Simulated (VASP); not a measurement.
Consider the following.

```xyz
16
Lattice="5.7074 0.0000 0.0000 0.0000 5.7074 0.0000 0.0000 0.0000 20.0044" Properties=species:S:1:pos:R:3 pbc="T T T"
Al     1.4269     1.4269     6.9754
Al     4.2806     1.4269     6.9754
Al     1.4269     4.2806     6.9754
Al     4.2806     4.2806     6.9754
Al     0.0000     0.0000     8.9933
Al     2.8537     0.0000     8.9933
Al     0.0000     2.8537     8.9933
Al     2.8537     2.8537     8.9933
Al     1.4269     1.4269    11.0112
Al     4.2806     1.4269    11.0112
Al     1.4269     4.2806    11.0112
Al     4.2806     4.2806    11.0112
Al     0.0000     0.0000    13.0291
Al     2.8537     0.0000    13.0291
Al     0.0000     2.8537    13.0291
Al     2.8537     2.8537    13.0291
```

Method: PBE GGA, VASP's PBE PAW potentials (set 64) (plane waves; VASP). Numerical set-up: PREC = Normal, EDIFF = 1E-5, 400 eV cut-off, 5×5×1 Γ-centred mesh, first-order Methfessel-Paxton smearing of 0.10 eV, potentials Al.

Question: The ions are relaxed. What does this cell relax into?

Answer: 
```xyz
16
Lattice="5.7074 0.0000 0.0000 0.0000 5.7074 0.0000 0.0000 0.0000 20.0044" Properties=species:S:1:pos:R:3 pbc="T T T"
Al     1.4269     1.4269     6.8647
Al     4.2806     1.4269     6.8647
Al     1.4269     4.2806     6.8647
Al     4.2806     4.2806     6.8647
Al     0.0000     0.0000     8.9630
Al     2.8537     0.0000     8.9630
Al     0.0000     2.8537     8.9630
Al     2.8537     2.8537     8.9630
Al     1.4269     1.4269    11.0415
Al     4.2806     1.4269    11.0415
Al     1.4269     4.2806    11.0415
Al     4.2806     4.2806    11.0415
Al     5.7074     0.0000    13.1397
Al     2.8537     0.0000    13.1397
Al     0.0000     2.8537    13.1397
Al     2.8537     2.8537    13.1397
```

Question: How much energy does the relaxation gain?

Answer: The energy (σ→0) changes by -5.8 meV/atom, in 7 ionic steps.

| step | E(σ→0) (eV) | max force (eV/Å) | pressure (GPa) | volume (Å³) |
|---|---|---|---|---|
| 1 | -55.8885 | 0.225 | -0.83 | 651.64 |
| 2 | -55.9093 | 0.191 | -0.90 | 651.64 |
| 3 | -55.9515 | 0.112 | -1.11 | 651.64 |
| 4 | -55.9725 | 0.102 | -1.50 | 651.64 |
| 5 | -55.9738 | 0.077 | -1.42 | 651.64 |
| 6 | -55.9793 | 0.037 | -1.47 | 651.64 |
| 7 | -55.9820 | 0.016 | -1.51 | 651.64 |

The cell is a thin slab with vacuum, built from Al (fcc): (100) face.
